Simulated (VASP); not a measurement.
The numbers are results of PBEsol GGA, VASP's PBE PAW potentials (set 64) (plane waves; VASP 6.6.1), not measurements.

A VASP calculation is set up with these files.

File POSCAR:
```
SnTe
1.0
  0.0000000000   3.1249248522   3.1249248522
  3.1249248522   0.0000000000   3.1249248522
  3.1249248522   3.1249248522   0.0000000000
Sn Te
1 1
Direct
  0.0000000000   0.0000000000   0.0000000000
  0.2500000000   0.2500000000   0.2500000000
```

INCAR:
```
SYSTEM = SnTe
PREC = Accurate; ENCUT = 500; LREAL = F
LASPH = T
EDIFF = 1E-6; NELM = 100; ALGO = Normal
LMAXMIX = 4
ISMEAR = 1; SIGMA = 0.1
GGA = PS
IBRION = 2; NSW = 40; ISIF = 3
EDIFFG = -0.02; PSTRESS = 300
LWAVE = F; LCHARG = F
```

**KPOINTS**
```
Automatic mesh
0
Gamma
10 10 10
0 0 0
```

POTCAR, in this order: Sn_d Te (PBE.64 set). Program: vasp_std.

Energy and stress use the plane-wave basis of the starting cell. The energy per atom leaves out the pressure–volume term, which F and E0 in OSZICAR include. Unless said otherwise, spin-orbit coupling is left out, though it shifts the bands of the heavy elements here.

### Question
Predict the energy per atom (σ→0), volume per atom, band gap (on the k-mesh).

### Answer

```yaml
energy per atom (σ→0): -266.6 kJ/mol of atoms
band gap (on the k-mesh): none (metal, semimetal or under 0.01 eV)
volume_per_atom: 27.80 Å³/atom
```

**OSZICAR**
```
...
   4 F= 0.48847240E+01 E0= 0.48849752E+01  d E =-.181003E+00
       N       E                     dE             d eps       ncg     rms          rms(c)
DAV:   1    -0.552615089715E+01    0.18718E-01   -0.12548E-02  1640   0.217E+00    0.168E-01
DAV:   2    -0.552567557690E+01    0.47532E-03   -0.84611E-04  1598   0.619E-01    0.644E-02
DAV:   3    -0.552556627395E+01    0.10930E-03   -0.23261E-04  1616   0.287E-01    0.148E-02
DAV:   4    -0.552555928282E+01    0.69911E-05   -0.21550E-05  2002   0.541E-02    0.207E-02
DAV:   5    -0.552555864566E+01    0.63716E-06   -0.68009E-07   694   0.999E-03
   5 F= 0.48846891E+01 E0= 0.48849265E+01  d E =-.181038E+00
```

The structure was generated: SnTe was put into the zinc blende type (F-43m), which need not be its known phase. This run relaxes it under an external pressure of 30 GPa. Symmetry was kept, so distortions that lower it aren't found.
